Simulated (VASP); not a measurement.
Computed with PBE GGA with D3 dispersion (Becke-Johnson damping), VASP's PBE PAW potentials (set 64) (plane waves; VASP).

VASP ran on this input.

File POSCAR:
```
Nb
1
   -1.6320056952     1.6320056952     1.6320056952
    1.6320056952    -1.6320056952     1.6320056952
    1.6320056952     1.6320056952    -1.6320056952
Nb
1
Direct
  0.0000000000   0.0000000000   0.0000000000
```

### KPOINTS
```
k-points along high-symmetry lines
15
Line-mode
Reciprocal
  0.000000   0.000000   0.000000 ! GAMMA
  0.500000  -0.500000   0.500000 ! H

  0.500000  -0.500000   0.500000 ! H
  0.000000  -0.000000   0.500000 ! N

  0.000000  -0.000000   0.500000 ! N
  0.000000   0.000000   0.000000 ! GAMMA

  0.000000   0.000000   0.000000 ! GAMMA
  0.250000   0.250000   0.250000 ! P

  0.250000   0.250000   0.250000 ! P
  0.500000  -0.500000   0.500000 ! H

  0.250000   0.250000   0.250000 ! P
  0.000000  -0.000000   0.500000 ! N
```

### INCAR
```
PREC=Accurate
ICHARG=11
ENCUT=520
LMAXMIX=4   ! l cut-off of mixed one-centre charges
GGA=PE   ! PBE
NELM=100   ! most electronic steps
LASPH=.TRUE.
LORBIT=11   ! lm-projected
LREAL=.FALSE.
IVDW=12   ! D3, Becke-Johnson
SYSTEM=Nb
ALGO=Normal   ! blocked Davidson
ISMEAR=0   ! Gaussian
EDIFF=1E-7   ! SCF stop (eV)
SIGMA=0.05
LWAVE=.FALSE.
LCHARG=.FALSE.
```

POTCAR, in this order: Nb_sv (PBE.64 set). Program: vasp_std. Read from the step before: CHGCAR.

Output

**OSZICAR**
```
       N       E                     dE             d eps       ncg     rms          rms(c)
DAV:   1     0.123872574795E+03    0.12387E+03   -0.77042E+03  1808   0.131E+03
DAV:   2    -0.520557820702E+01   -0.12908E+03   -0.12531E+03  1888   0.455E+02
DAV:   3    -0.107805518046E+02   -0.55750E+01   -0.53386E+01  2752   0.802E+01
DAV:   4    -0.110588949110E+02   -0.27834E+00   -0.27338E+00  2428   0.157E+01
DAV:   5    -0.110712292260E+02   -0.12334E-01   -0.12315E-01  2802   0.261E+00
DAV:   6    -0.110714291909E+02   -0.19996E-03   -0.19982E-03  2512   0.309E-01
DAV:   7    -0.110714311031E+02   -0.19122E-05   -0.19112E-05  2682   0.328E-02
DAV:   8    -0.110714311551E+02   -0.51991E-07   -0.52481E-07  2288   0.396E-03
   1 F= -.11834842E+02 E0= -.11831917E+02  d E =-.585022E-02
```

### OUTCAR
```
 val. band max:       12.0346496127   @ k =   0.0000   0.0000   0.0000

 cond. band min:      12.0759021562   @ k =   0.1786  -0.1786   0.1786



 k-point     1 :       0.0000    0.0000    0.0000
  band No.  band energies     occupation
      1     -42.6462      2.00000
      2     -17.8631      2.00000
      3     -17.8631      2.00000
      4     -17.8631      2.00000
      5       5.6719      2.00000
      6      12.0346      1.20049
      7      12.0346      1.20048
      8      12.0346      1.20048
      9      15.0628      0.00000
     10      15.0628      0.00000

 k-point     2 :       0.0357   -0.0357    0.0357
  band No.  band energies     occupation
      1     -42.6393      2.00000
      2     -17.8921      2.00000
      3     -17.8755      2.00000
      4     -17.8755      2.00000
      5       5.7829      2.00000
      6      12.0216      1.46628
      7      12.0216      1.46627
      8      12.0838      0.25533
      9      14.8880      0.00000
     10      15.1208      0.00000

 k-point     3 :       0.0714   -0.0714    0.0714
  band No.  band energies     occupation
      1     -42.6191      2.00000
      2     -17.9751      2.00000
      3     -17.9122      2.00000
      4     -17.9122      2.00000
      5       6.1062      2.00000
      6      11.9932      1.84663
      7      11.9932      1.84663
      8      12.2307      0.00000
      9      14.4066      0.00000
     10      15.2885      0.00000

 k-point     4 :       0.1071   -0.1071    0.1071
  band No.  band energies     occupation
      1     -42.5869      2.00000
      2     -18.1000      2.00000
      3     -17.9717      2.00000
      4     -17.9717      2.00000
      5       6.6133      2.00000
      6      11.9766      1.94204
      7      11.9766      1.94204
      8      12.4727      0.00000
      9      13.7154      0.00000
     10      15.5470      0.00000

 k-point     5 :       0.1429   -0.1429    0.1429
  band No.  band energies     occupation
...
```

The density is held fixed in this step, so its total energy and stress have no physical meaning. The occupations, and the Fermi level behind them, come from the points on the path alone, not from a full mesh. The printed band maximum and minimum only sort states by these occupations and don't mark a gap: Nb is a metal, with partly filled bands.

The crystal is elemental Nb in the bcc structure. It was relaxed first.
